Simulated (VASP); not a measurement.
Computed with PW91 GGA, VASP's PBE PAW potentials (set 64) (plane waves; VASP).

VASP input:

POSCAR:
```
TiN
4.2492590
  0.0000000000   0.4999999503   0.4999999503
  0.4999999503   0.0000000000   0.4999999503
  0.4999999503   0.4999999503   0.0000000000
Ti N
1 1
Cart
  0.0000000000   0.0000000000   0.0000000000
  0.4999999503   0.4999999503   0.4999999503
```

File KPOINTS:
```
Automatic mesh
0
Gamma
17 17 17
0 0 0
```

### INCAR
```
SYSTEM = TiN
PREC = Accurate; ENCUT = 520; LREAL = .FALSE.
LASPH = .TRUE.
EDIFF = 1E-7; NELM = 100; ALGO = Normal
LMAXMIX = 4
ISMEAR = -5
GGA = 91
ISIF = 2
LWAVE = .FALSE.; LCHARG = .TRUE.; LORBIT = 11
NEDOS = 601
```

POTCAR, in this order: Ti_sv N (PBE.64 set). Program: vasp_std.

### Question
Predict the energy per atom (σ→0), band gap (on the k-mesh).

### Answer

```
Item                                                        Result
------------------------  ----------------------------------------
energy per atom (σ→0)                               -9.847 eV/atom
band gap (on the k-mesh)  none (metal, semimetal or under 0.01 eV)
```

**OSZICAR**
```
...
DAV:  10    -0.196946897380E+02    0.45896E-02   -0.69263E-02  4392   0.395E+00    0.478E-01
DAV:  11    -0.196934824583E+02    0.12073E-02   -0.61256E-03  4576   0.112E+00    0.136E-01
DAV:  12    -0.196933767046E+02    0.10575E-03   -0.94291E-04  5432   0.478E-01    0.369E-02
DAV:  13    -0.196933708137E+02    0.58909E-05   -0.11337E-04  4884   0.147E-01    0.131E-02
DAV:  14    -0.196933701936E+02    0.62009E-06   -0.68961E-06  4604   0.330E-02    0.235E-03
DAV:  15    -0.196933700588E+02    0.13478E-06   -0.50442E-07  4744   0.787E-03    0.136E-03
DAV:  16    -0.196933700667E+02   -0.78396E-08   -0.44528E-08  2176   0.225E-03
   1 F= -.19693370E+02 E0= -.19693370E+02  d E =0.000000E+00
```

The compound is TiN in the rock salt structure. It was relaxed first. The electron count is odd and the run is not spin-polarised, which forces a metal.
